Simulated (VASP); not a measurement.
TiRuN2:

```
CELL_PARAMETERS angstrom
3.18967 0.00000 0.00000
0.00000 3.18967 0.00000
0.00000 0.00000 4.32793
ATOMIC_POSITIONS crystal
Ti 0.50000 0.50000 0.50000
Ru 0.00000 0.00000 0.00000
N 0.50000 0.50000 0.00000
N 0.00000 0.00000 0.50000
```

The cell was built by a generator and needn't be a form met in nature.

- Program: VASP 6.6.1
- Task: relaxation of cell and atoms
- Functional: PBE
- Potentials or basis: VASP PAW PBE potentials, release 64 (Ti_sv, Ru_pv, N)
- Cutoff: 520 eV
- k mesh: 5 × 5 × 4
- Occupations: gaussian, width 0.15 eV
- Spin: no spin polarisation

At the start: pressure -25.5 GPa; volume 11.01 Å³/atom.

How do energy, volume and symmetry change on relaxing?

Over 8 steps the energy falls by 126.6 meV/atom and the volume is 9.76 Å³/atom (-11.3 %); space group P4/mmm (No. 123, to 0.05 Å).

Step by step:
```
step  energy change (eV)  largest force (eV/Å)  pressure (GPa)  volume (Å³)
   1              0.0000                0.0000          -25.46        44.03
   2              0.3344                0.0000           57.88        33.79
   3             -0.4702                0.0000           -0.07        39.10
   4             -0.4708                0.0000            0.82        38.98
   5             -0.5044                0.0000            1.40        38.84
   6             -0.5057                0.0000            1.21        38.86
   7             -0.5055                0.0000           -1.28        39.22
   8             -0.5063                0.0000           -0.20        39.03
```

Final structure:
```
Ti Ru N
1.0
     3.01820    0.00000    0.00000
     0.00000    3.01820    0.00000
     0.00000    0.00000    4.28505
Ti Ru N
1 1 2
Direct
  0.50000 0.50000 0.50000
  0.00000 0.00000 0.00000
  0.50000 0.50000 0.00000
  0.00000 0.00000 0.50000
```

Caveat: the k mesh is coarse (spacing up to 0.39 Å⁻¹), so the values aren't converged; the relaxation stopped at a loose force limit of 0.08 eV/Å, so its end isn't a converged minimum.

Time and hardware: the PBE cell relaxation behind this (4 atoms in its input) took 39 s on one MPI rank of Intel Xeon 6975P-C (Granite Rapids). Launch command: `mpirun -np 1 vasp_std > vasp.out`. The host was shared with other jobs, which can slow a run.
